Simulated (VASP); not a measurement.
Method: PBE GGA, VASP's PBE PAW potentials (set 64) (plane waves; VASP).

Input for VASP

INCAR:
```
# general
SYSTEM   = ZnSe
PREC     = Accurate
ENCUT    = 400
LREAL    = .FALSE.
LASPH    = .TRUE.

# electronic loop
EDIFF    = 1E-8
NELM     = 100
ALGO     = Normal
LMAXMIX  = 4

# smearing
ISMEAR   = 0
SIGMA    = 0.01

# functional
GGA      = PE

# output
LWAVE    = .FALSE.
LCHARG   = .FALSE.

# other
LEPSILON = .TRUE.
```

KPOINTS:
```
Regular mesh
0
G
 8 8 8
```

POSCAR:
```
ZnSe
1
    0.0000000000     2.8861350774     2.8861350774
    2.8861350774     0.0000000000     2.8861350774
    2.8861350774     2.8861350774     0.0000000000
Zn Se
1 1
Direct
  0.0000000000   0.0000000000   0.0000000000
  0.2500000000   0.2500000000   0.2500000000
```

POTCAR, in this order: Zn Se (PBE.64 set). Program: vasp_std.

Output of the run:

**OUTCAR**
```


 HEAD OF MICROSCOPIC STATIC DIELECTRIC TENSOR (INDEPENDENT PARTICLE, excluding Hartree and local field effects)
 ------------------------------------------------------
           8.648047     0.000000     0.000000
           0.000000     8.648047    -0.000000
           0.000000     0.000000     8.648047
 ------------------------------------------------------

 MACROSCOPIC STATIC DIELECTRIC TENSOR (including local field effects in DFT)
 ------------------------------------------------------
           8.279280     0.000000    -0.000000
          -0.000000     8.279280     0.000000
          -0.000000    -0.000000     8.279280
 ------------------------------------------------------

 PIEZOELECTRIC TENSOR (including local field effects)  for field in x, y, z        (e  Angst)
          XX          YY          ZZ          XY          YZ          ZX
  --------------------------------------------------------------------------------
  x    -0.00000    -0.00000     0.00000     0.00000    -2.23858     0.00000
  y    -0.00000     0.00000     0.00000     0.00000    -0.00000    -2.23858
  z     0.00000     0.00000    -0.00000    -2.23858     0.00000     0.00000

 PIEZOELECTRIC TENSOR (including local field effects)  for field in x, y, z        (C/m^2)
          XX          YY          ZZ          XY          YZ          ZX
  --------------------------------------------------------------------------------
  x    -0.00000    -0.00000     0.00000     0.00000    -0.74594     0.00000
  y    -0.00000     0.00000     0.00000     0.00000    -0.00000    -0.74594
  z     0.00000     0.00000    -0.00000    -0.74594     0.00000     0.00000

 BORN EFFECTIVE CHARGES (including local field effects) (in |e|, cummulative output)
 ---------------------------------------------------------------------------------
 ion    1
    1     2.17777     0.00000     0.00000
    2    -0.00000     2.17777     0.00000
    3     0.00000    -0.00000     2.17777
 ion    2
    1    -2.17777    -0.00000     0.00000
    2     0.00000    -2.17777    -0.00000
    3    -0.00000     0.00000    -2.17777
```
(Selected blocks of OUTCAR.)

The dielectric response may not be converged in the k-mesh; for small gaps it tends to come out too large.

The compound is ZnSe in the zinc blende structure. This cell is one point of a volume scan, at 1.02 of the reference volume.
